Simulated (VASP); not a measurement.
These are RPBE GGA, VASP's PBE PAW potentials (set 64) (plane waves; VASP 6.6.1) values and carry that method's errors.

VASP input:

File KPOINTS:
```
k-points along high-symmetry lines
10
Line-mode
Reciprocal
  0.000000   0.000000   0.000000 ! GAMMA
  0.500000   0.000000   0.000000 ! M

  0.500000   0.000000   0.000000 ! M
  0.333333   0.333333   0.000000 ! K

  0.333333   0.333333   0.000000 ! K
  0.000000   0.000000   0.000000 ! GAMMA

  0.000000   0.000000   0.000000 ! GAMMA
  0.000000   0.000000   0.500000 ! A

  0.000000   0.000000   0.500000 ! A
  0.500000   0.000000   0.500000 ! L

  0.500000   0.000000   0.500000 ! L
  0.333333   0.333333   0.500000 ! H

  0.333333   0.333333   0.500000 ! H
  0.000000   0.000000   0.500000 ! A

  0.500000   0.000000   0.500000 ! L
  0.500000   0.000000   0.000000 ! M

  0.333333   0.333333   0.500000 ! H
  0.333333   0.333333   0.000000 ! K
```

### POSCAR
```
HfS2
7.2438080
  0.2541059037  -0.4401243050   0.0000000000
  0.2541059037   0.4401243050   0.0000000000
  0.0000000000   0.0000000000   0.9999999425
Hf S
1 2
Cartesian
  0.0000000000   0.0000000000   0.9999999425
  0.2541059037   0.1467083951   0.1992816668
  0.2541059037  -0.1467083951   0.8007182757
```

INCAR:
```
NELM = 100   # most electronic steps
LASPH = T
LORBIT = 11   # lm-projected
LREAL = F   # projection in real space or not
SYSTEM = HfS2
ICHARG = 11   # fixed density
EDIFF = 1E-7   # SCF stop (eV)
GGA = RP   # RPBE
ALGO = Normal   # blocked Davidson
PREC = Accurate
ISMEAR = 0
LWAVE = F
LMAXMIX = 6
LCHARG = F
SIGMA = 0.05   # width (eV)
ENCUT = 520   # plane-wave cut-off (eV)
```

POTCAR, in this order: Hf_pv S (PBE.64 set). Program: vasp_std. Read from the step before: CHGCAR.

What will the output report for the number of irreducible k-points (NKPTS), largest plane-wave count, number of space-group operations, FFT grid (NGX, NGY, NGZ)?

```
Item                                          Result
--------------------------------------  ------------
number of irreducible k-points (NKPTS)            90
largest plane-wave count                        2312
number of space-group operations                  12
FFT grid (NGX, NGY, NGZ)                28 × 28 × 54
```

The compound is HfS2 in the 1T layered structure. It was relaxed first, which changed the volume by +27 %, mostly by widening the gap between the layers: RPBE lacks the dispersion forces that hold them together.
